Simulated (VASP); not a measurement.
Here is the system:

```xyz
6
Lattice="4.6709 0.0000 0.0000 0.0000 6.6057 0.0000 0.0000 0.0000 25.2398" Properties=species:S:1:pos:R:3 pbc="T T T"
Cs     0.0000     3.3028     9.3807
Cs     0.0000     0.0000    12.6199
Cs     0.0000     3.3028    15.8592
I      2.3355     0.0000     9.2959
I      2.3355     3.3028    12.6199
I      2.3355     0.0000    15.9440
```

Calculation: PBE GGA, VASP's PBE PAW potentials (set 64) (plane waves; VASP). Numerical set-up: PREC = Normal, 400 eV cut-off, 5×3×1 Γ-centred mesh, Gaussian smearing of 0.050 eV, potentials Cs_sv I.

Unless said otherwise, spin-orbit coupling is left out, though it shifts the bands of the heavy elements here.

Estimate the energy per atom (σ→0), band gap (on the k-mesh) with the smallest direct gap where there is one.

| Item | Value |
|---|---|
| band gap (on the k-mesh) | 3.25 eV |
| smallest direct gap (on the k-mesh) | 3.25 eV |
| energy per atom (σ→0) | -2654 meV/atom |

The cell is a thin slab with vacuum, built from CsI (CsCl type): (110) face.
